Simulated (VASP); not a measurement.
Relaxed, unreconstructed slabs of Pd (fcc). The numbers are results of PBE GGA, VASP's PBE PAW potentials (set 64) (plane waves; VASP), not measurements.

Slab and bulk use different k-meshes, so the surface energy is good to a few per cent at best.

**Question.** Order the faces (111) [7 atoms], (100) [8 atoms], (110) [12 atoms] by surface energy, lowest first.

**Answer.** (111) [7 atoms] (1.40 J/m²), (100) [8 atoms] (1.52 J/m²), (110) [12 atoms] (1.61 J/m²)

**Question.** And what are their work functions?

**Answer.** (111) [7 atoms] 5.25 eV, (100) [8 atoms] 5.11 eV, (110) [12 atoms] 4.85 eV.

Runs of the series that failed, ran out of time, didn't relax or are held back are left out, and each face is given by its thickest slab.

The cell is a thin slab with vacuum, built from Pd (fcc).
